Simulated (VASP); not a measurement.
VASP runs on ZnS (wurtzite) share one base input (PBE GGA, plane waves, VASP's PBE PAW potentials (set 64)) and change the settings named in each case.

**POSCAR**
```
ZnS
1.0
  1.9482000000  -3.3743810000   0.0000000000
  1.9482000000   3.3743810000   0.0000000000
  0.0000000000   0.0000000000   6.3852000000
Zn S
2 2
direct
  0.6666670000   0.3333330000   0.5000000000
  0.3333330000   0.6666670000   0.0000000000
  0.6666670000   0.3333330000   0.8750000000
  0.3333330000   0.6666670000   0.3750000000
```

**INCAR**
```
SYSTEM = ZnS
PREC = Accurate; ENCUT = 400; LREAL = F
LASPH = T
EDIFF = 1E-6; NELM = 100; ALGO = Normal
LMAXMIX = 4
ISMEAR = 0; SIGMA = 0.05
GGA = PE
ISIF = 2
LWAVE = F; LCHARG = F
```

### KPOINTS
```
Automatic mesh
0
Gamma
6 6 3
0 0 0
```

POTCAR, in this order: Zn S (PBE.64 set). Program: vasp_std.

```tsv
change	pressure (GPa)	electronic steps
base run	-2.55	13
AMIX = 0.05, BMIX = 0.0001, IMIX = 1	-1.88	66
AMIX = 0.2, BMIX = 1.0, IMIX = 1	-2.53	35
AMIX = 1.0, BMIX = 3.0, IMIX = 4	-2.54	15
AMIX = 0.1, BMIX = 1.0, IMIX = 1	-2.51	62
AMIX = 0.05, BMIX = 0.0001, IMIX = 4	-2.83	27
```

Left out are runs that ran out of time, are held back, or changed the cell or the kind of run, fixed moments of cells without a moment, rows past the twelfth, gaps on odd meshes, pressures of charged cells and columns that move by less than the noise.

The compound is ZnS in the wurtzite structure, the high-temperature form. The cell was not relaxed at this level. Mixing settings change only the path to self-consistency, not the converged answer: the spread in pressure is error left in the density when the energy criterion (EDIFF) stopped the run. A tighter EDIFF is needed for a reliable pressure with slow mixing.
